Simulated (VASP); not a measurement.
# ZrOs (Pm-3m) in VASP: notebook

Runs on ZrOs. Level: PBEsol. Tasks: single point.

Program: VASP 6.6.1. These are calculated values, not measurements. Logs are shortened: lines on timing, memory, paths and dates and some standing lists are left out, and cuts for length are marked.

## (1) The cell of the first run

The structure is cubic, space group Pm-3m (No. 221). The conventional cell has a = 3.236 Å, b = 3.236 Å, c = 3.236 Å, α = 90.00°, β = 90.00°, γ = 90.00°. Within 3.7 Å of Zr (site symmetry m-3m) lie 8 Os at 2.80 Å and 6 Zr at 3.24 Å. Os (site symmetry m-3m) has 8 Zr at 2.80 Å and 6 Os at 3.24 Å within 3.7 Å.

## (2) Single point, PBEsol

The input, INCAR:

```
  PREC = Accurate
  ENCUT = 520
  EDIFF = 1E-6
  ISMEAR = -1
  SIGMA = 0.05
  LREAL = F
  LASPH = T
  NELM = 100
  ALGO = Normal
  ISIF = 2
  LWAVE = F
  LCHARG = F
  GGA = PS
  NBANDS = 17
```

The input, KPOINTS:

```
Automatic mesh
0
Gamma
  13 13 13
```

The input, POSCAR:

```
ZrOs
1.0
    3.2361838905      0.0000000000      0.0000000000
    0.0000000000      3.2361838905      0.0000000000
    0.0000000000      0.0000000000      3.2361838905
Zr Os
1 1
Direct
    0.0000000000      0.0000000000      0.0000000000
    0.5000000000      0.5000000000      0.5000000000
```

Potentials or basis: VASP PAW PBE potentials, release 64 (Zr_sv, Os).

The run is started by

```console
> cat potpaw_PBE.64/Zr_sv/POTCAR potpaw_PBE.64/Os/POTCAR > POTCAR
> mpirun -np 1 vasp_std > vasp.out
```

OUTCAR:

```text
PREC = Accurate
   ENCUT = 520
   EDIFF = 1E-6
   ISMEAR = -1
   LREAL = F
   LASPH = T
   NELM = 100
   ISIF = 2
   GGA = PS

 ion  position               nearest neighbor table
   1  0.000  0.000  0.000-   2 2.80   2 2.80   2 2.80   2 2.80   2 2.80   2 2.80   2 2.80   2 2.80

   2  0.500  0.500  0.500-   1 2.80   1 2.80   1 2.80   1 2.80   1 2.80   1 2.80   1 2.80   1 2.80

  LATTYP: Found a simple cubic cell.
 ALAT       =     3.2361838905

  Lattice vectors:

 A1 = (   3.2361838905,   0.0000000000,   0.0000000000)
 A2 = (   0.0000000000,   3.2361838905,   0.0000000000)
 A3 = (   0.0000000000,   0.0000000000,   3.2361838905)

Analysis of symmetry for initial positions (statically):
=====================================================================
 Subroutine PRICEL returns:
 Original cell was already a primitive cell.

 Routine SETGRP: Setting up the symmetry group for a
 simple cubic supercell.

 Subroutine GETGRP returns: Found 48 space group operations
 (whereof 48 operations were pure point group operations)
 out of a pool of 48 trial point group operations.

The static configuration has the point symmetry O_h .

Analysis of symmetry for dynamics (positions and initial velocities):
=====================================================================
 Subroutine PRICEL returns:
 Original cell was already a primitive cell.

 Routine SETGRP: Setting up the symmetry group for a
 simple cubic supercell.

 Subroutine GETGRP returns: Found 48 space group operations
 (whereof 48 operations were pure point group operations)
 out of a pool of 48 trial point group operations.

The dynamic configuration has the point symmetry O_h .

 Subroutine INISYM returns: Found 48 space group operations
 (whereof 48 operations are pure point group operations),
 and found     1 'primitive' translations

----------------------------------------------------------------------------------------

                                     Primitive cell

  volume of cell :      33.8922

  direct lattice vectors                    reciprocal lattice vectors
     3.236183890  0.000000000  0.000000000     0.309005926  0.000000000  0.000000000
     0.000000000  3.236183890  0.000000000     0.000000000  0.309005926  0.000000000
     0.000000000  0.000000000  3.236183890     0.000000000  0.000000000  0.309005926

  length of vectors
     3.236183890  3.236183890  3.236183890     0.309005926  0.309005926  0.309005926

  position of ions in fractional coordinates (direct lattice)
     0.000000000  0.000000000  0.000000000
     0.500000000  0.500000000  0.500000000

  ion indices of the primitive-cell ions
   primitive index   ion index
                 1           1
                 2           2

----------------------------------------------------------------------------------------

 KPOINTS: Automatic mesh

Automatic generation of k-mesh.
 Grid dimensions read from file:
 generate k-points for:   13   13   13

 Generating k-lattice:

  Cartesian coordinates                     Fractional coordinates (reciprocal lattice)
     0.023769687  0.000000000  0.000000000     0.076923077  0.000000000  0.000000000
     0.000000000  0.023769687  0.000000000     0.000000000  0.076923077  0.000000000
     0.000000000  0.000000000  0.023769687     0.000000000  0.000000000  0.076923077

  Length of vectors
     0.023769687  0.023769687  0.023769687

  Shift w.r.t. Gamma in fractional coordinates (k-lattice)
     0.000000000  0.000000000  0.000000000

 Subroutine IBZKPT returns following result:
 ===========================================

 Found     84 irreducible k-points:

 Following reciprocal coordinates:
            Coordinates               Weight
  0.000000  0.000000  0.000000      1.000000
  0.076923  0.000000  0.000000      6.000000
  0.153846  0.000000  0.000000      6.000000
  0.230769  0.000000  0.000000      6.000000
  0.307692  0.000000  0.000000      6.000000
  0.384615  0.000000  0.000000      6.000000
[... 16 lines left out ...]
  0.307692  0.307692  0.000000     12.000000
  0.384615  0.307692  0.000000     24.000000
 [... further k-points ...]
   k-points           NKPTS =     84   k-points in BZ     NKDIM =     84   number of bands    NBANDS=     17
   number of dos      NEDOS =    301   number of ions     NIONS =      2
   total plane-waves  NPLWV =  13824
   dimension x,y,z NGX =    24 NGY =   24 NGZ =   24
   dimension x,y,z NGXF=    48 NGYF=   48 NGZF=   48
   ions per type =               1   1
   NGX,Y,Z   is equivalent  to a cutoff of  12.33, 12.33, 12.33 a.u.
   NGXF,Y,Z  is equivalent  to a cutoff of  24.66, 24.66, 24.66 a.u.
 SYSTEM =  unknown system
   PREC   = accura    normal or accurate (medium, high low for compatibility)
   ISTART =      0    job   : 0-new  1-cont  2-samecut
   ICHARG =      2    charge: 1-file 2-atom 10-const
   ISPIN  =      1    spin polarized calculation?
   LNONCOLLINEAR =      F non collinear calculations
   LSORBIT =      F    spin-orbit coupling
   LASPH  =      T    aspherical Exc in radial PAW
   ENCUT  =  520.0 eV  38.22 Ry    6.18 a.u.   6.02  6.02  6.02*2*pi/ulx,y,z
   NELM   =    100;   NELMIN=  2; NELMDL= -5     # of ELM steps
   EDIFF  = 0.1E-05   stopping-criterion for ELM
   LREAL  =      F    real-space projection
   EDIFFG = 0.1E-04   stopping-criterion for IOM
   NSW    =      0    number of steps for IOM
   IBRION =     -1    ionic relax: 0-MD 1-quasi-New 2-CG
   NFREE  =      0    steps in history (QN), initial steepest desc. (CG)
   ISIF   =      2    stress and relaxation
   ISYM   =      2    0-nonsym 1-usesym 2-fastsym
   POTIM  = 0.5000    time-step for ionic-motion
   TEBEG  =    0.0;   TEEND  =   0.0 temperature during run
   PSTRESS=    0.0 pullay stress
   NELECT =      20.0000    total number of electrons
   NUPDOWN=      -1.0000    fix difference up-down
   EMIN   =  10.00;   EMAX   =-10.00  energy-range for DOS
   EFERMI =   0.00;   METHOD = LEGACY
   ISMEAR =    -1;   SIGMA  =   0.05  broadening in eV -4-tet -1-fermi 0-gaus
   EFERMI_NEDOS =   21; number of points for ismear=-14 and -15
   IALGO  =     38    algorithm
   IMIX   =      4    mixing-type and parameters
     AMIX     =   0.40;   BMIX     =  1.00
     AMIX_MAG =   1.60;   BMIX_MAG =  1.00
  volume/ion in A,a.u.               =      16.95       114.36
  Fermi-wavevector in a.u.,A,eV,Ry     =   1.373151  2.594879 25.654380  1.885544
  Thomas-Fermi vector in A             =   2.498694
   LORBIT       =      0    0 simple, 1 ext, 2 COOP (PROOUT), +10 PAW based schemes
   GGA     = PS    functional components
   LHFCALC =     F    Hartree Fock is set to
   AEXX    =    0.0000 exact exchange contribution
   IVDW    =     0    specifies the selected vdW correction
   LEPSILON=     F    determine dielectric tensor
   LRPA    =     F    only Hartree local field effects (RPA)
 non-spin polarized calculation
  energy-cutoff  :      520.00
  volume of cell :       33.89
 maximum number of plane-waves:       929
   NGX = 13   NGY = 13   NGZ = 13

 number of electron      20.0000000 magnetization

 Free energy of the ion-electron system (eV)
  ---------------------------------------------------
  ext. energy  EPLUGINS =         0.00000000
  ---------------------------------------------------
  free energy    TOTEN  =       -22.41264204 eV

  energy without entropy =      -22.40744590  energy(sigma->0) =      -22.41004397

 E-fermi :  10.0241     XC(G=0): -12.8946

 val. band max:       10.0099561933   @ k =   0.4615   0.4615   0.1538
 cond. band min:      10.0606468345   @ k =   0.4615   0.1538   0.0000
 fundamental gap:      0.0506906412
 Fermi energy:        10.0241192847

 k-point     1 :       0.0000    0.0000    0.0000
  band No.  band energies     occupation
      1     -38.5694      2.00000
      2     -16.4541      2.00000
      3     -16.4541      2.00000
      4     -16.4541      2.00000
      5       1.9081      2.00000
      6       4.6280      2.00000
[... 9 lines left out ...]
     16      18.2660      0.00000
     17      18.2660      0.00000

 k-point     2 :       0.0769    0.0000    0.0000
  band No.  band energies     occupation
      1     -38.5664      2.00000
      2     -16.4888      2.00000
      3     -16.4529      2.00000
      4     -16.4529      2.00000
      5       2.0427      2.00000
      6       4.6901      2.00000
[... 9 lines left out ...]
     16      17.8542      0.00000
     17      18.9752      0.00000

 k-point     3 :       0.1538    0.0000    0.0000
  band No.  band energies     occupation
      1     -38.5581      2.00000
      2     -16.5839      2.00000
      3     -16.4498      2.00000
      4     -16.4498      2.00000
      5       2.4336      2.00000
      6       4.8737      2.00000
[... 9 lines left out ...]
     16      16.8972      0.00000
     17      20.4114      0.00000

 k-point     4 :       0.2308    0.0000    0.0000
  band No.  band energies     occupation
      1     -38.5464      2.00000
      2     -16.7152      2.00000
      3     -16.4453      2.00000
      4     -16.4453      2.00000
      5       3.0430      2.00000
      6       5.1698      2.00000
[... 9 lines left out ...]
     16      15.9065      0.00000
     17      22.0869      0.00000
[... 343 lines left out ...]
      1     -38.5007      2.00000
      2     -16.9660      2.00000
      3     -16.6440      2.00000
      4     -16.4066      2.00000
      5       4.8056      2.00000
      6       5.6958      2.00000
[... 9 lines left out ...]
     16      15.8356      0.00000
     17      22.1495      0.00000

 k-point    23 :       0.3077    0.3077    0.0000
  band No.  band energies     occupation
      1     -38.5048      2.00000
      2     -16.8081      2.00000
      3     -16.7612      2.00000
      4     -16.4069      2.00000
      5       4.3705      2.00000
      6       5.5777      2.00000
[... 9 lines left out ...]
     16      16.5706      0.00000
     17      20.4539      0.00000

 k-point    24 :       0.3846    0.3077    0.0000
  band No.  band energies     occupation
      1     -38.4963      2.00000
      2     -16.8834      2.00000
      3     -16.7630      2.00000
      4     -16.3971      2.00000
      5       4.4494      2.00000
      6       5.4422      2.00000
[... 9 lines left out ...]
     16      16.0313      0.00000
     17      20.8379      0.00000

 [... further k-points ...]
[... 5 lines left out ...]
  --------------------------------------------------------------------------------------
  -------------------------------------------------------------------------------------
  Total        0.5240037      0.5240037      0.5240037      0.0000000      0.0000000     -0.0000000
  in kB       24.7711040     24.7711040     24.7711040      0.0000000      0.0000000     -0.0000000
  external PRESSURE =      24.7711040 kB  Pullay stress =       0.0000000 kB

 VOLUME and BASIS-vectors are now :
 -----------------------------------------------------------------------------
  energy-cutoff  :      520.00
  volume of cell :       33.89
      direct lattice vectors                 reciprocal lattice vectors
     3.236183890  0.000000000  0.000000000     0.309005926  0.000000000  0.000000000
     0.000000000  3.236183890  0.000000000     0.000000000  0.309005926  0.000000000
     0.000000000  0.000000000  3.236183890     0.000000000  0.000000000  0.309005926

 POSITION                                       TOTAL-FORCE (eV/Angst)
 -----------------------------------------------------------------------------------
      0.00000      0.00000      0.00000         0.000000      0.000000      0.000000
      1.61809      1.61809      1.61809         0.000000      0.000000      0.000000
 -----------------------------------------------------------------------------------
    total drift:                                0.000000      0.000000     -0.000000

  FREE ENERGIE OF THE ION-ELECTRON SYSTEM (eV)
  ---------------------------------------------------
  free  energy   TOTEN  =       -22.4126420387 eV

  energy  without entropy=      -22.4074459021  energy(sigma->0) =      -22.41004397
```

Wall time 20 s (1 thread of Intel Xeon Platinum 8259CL at 2.50GHz (Skylake/Cascade Lake), shared host); peak memory 0.17 GiB.

Results:

```yaml
Free_energy: -22.4126 eV
Pressure: 2.5 GPa
Band_gap_on_the_k_mesh: zero (bands 10 and 11 overlap by 1.07 eV)
```

Caveat: the PAW data sets were made with another functional, which shifts forces and pressure a little; spin-orbit coupling is left out, which moves the levels of the heavy elements.

## (3) Single point, PBEsol

This run uses another cell than the first one, of 17.12 Å³/atom.

The input, INCAR:

```
SYSTEM = ZrOs
  PREC = Accurate
  ENCUT = 520
  EDIFF = 1E-6
  ISMEAR = -1
  SIGMA = 0.05
  LREAL = .FALSE.
  LASPH = .TRUE.
  NELM = 80
  ALGO = Normal
  ISIF = 2
  LWAVE = .FALSE.
  LCHARG = .FALSE.
  GGA = PS
  NBANDS = 17
```

The input, KPOINTS:

```
regular mesh
0
G
  13 13 13
  0 0 0
```

The input, POSCAR:

```
ZrOs
1.0
    3.2470436494      0.0000000000      0.0000000000
    0.0000000000      3.2470436494      0.0000000000
    0.0000000000      0.0000000000      3.2470436494
Zr Os
1 1
Direct
    0.0000000000      0.0000000000      0.0000000000
    0.5000000000      0.5000000000      0.5000000000
```

Potentials or basis: VASP PAW PBE potentials, release 64 (Zr_sv, Os).

The run is started by

```console
> cat potpaw_PBE.64/Zr_sv/POTCAR potpaw_PBE.64/Os/POTCAR > POTCAR
> mpirun -np 1 vasp_std > vasp.out
```

Run time: 20 s. Hardware: 1 thread of Intel Xeon Platinum 8259CL at 2.50GHz (Skylake/Cascade Lake), shared host; peak memory 0.18 GiB.

Results (log left out):

- Free energy: -22.4156 eV
- Pressure: 0.1 GPa
- Band gap on the k mesh: zero (bands 10 and 11 overlap by 1.05 eV)

Levels at points of the mesh, in eV from the Fermi level:
| k point | band 7 | band 8 | band 9 | band 10 | band 11 | band 12 | band 13 | band 14 |
| --- | --- | --- | --- | --- | --- | --- | --- | --- |
| (0.00, 0.00, 0.00) | -5.31 | -1.62 | -1.62 | -1.62 | 2.16 | 2.16 | 5.31 | 5.31 |

Caveat: the PAW data sets were made with another functional, which shifts forces and pressure a little; spin-orbit coupling is left out, which moves the levels of the heavy elements.

## (4) Single point, PBEsol

This run uses another cell than the first one, of 17.12 Å³/atom.

The input, INCAR:

```
PREC = Accurate
ENCUT = 520
EDIFF = 1E-6
ISMEAR = -1
SIGMA = 0.05
LREAL = F
LASPH = T
NELM = 100
ALGO = Normal
ISIF = 2
LWAVE = F
LCHARG = F
GGA = PS
NBANDS = 17
```

The input, KPOINTS:

```
Automatic mesh
0
Gamma
  13 13 13
```

POSCAR is that of step 3.

The run is started by

```console
> cat potpaw_PBE.64/Zr_sv/POTCAR potpaw_PBE.64/Os/POTCAR > POTCAR
> mpirun -np 1 vasp_std > vasp.out
```

Wall time 20 s (1 thread of Intel Xeon Platinum 8259CL at 2.50GHz (Skylake/Cascade Lake), shared host); peak memory 0.18 GiB.

It converged, with:

| Quantity | Value |
| --- | --- |
| Free energy | -22.4156 eV |
| Pressure | 0.1 GPa |
| Band gap on the k mesh | zero (bands 10 and 11 overlap by 1.05 eV) |

Levels at points of the mesh, in eV from the Fermi level:
| k point | band 7 | band 8 | band 9 | band 10 | band 11 | band 12 | band 13 | band 14 |
| --- | --- | --- | --- | --- | --- | --- | --- | --- |
| (0.00, 0.00, 0.00) | -5.31 | -1.62 | -1.62 | -1.62 | 2.16 | 2.16 | 5.31 | 5.31 |

Caveat: the PAW data sets were made with another functional, which shifts forces and pressure a little; spin-orbit coupling is left out, which moves the levels of the heavy elements.
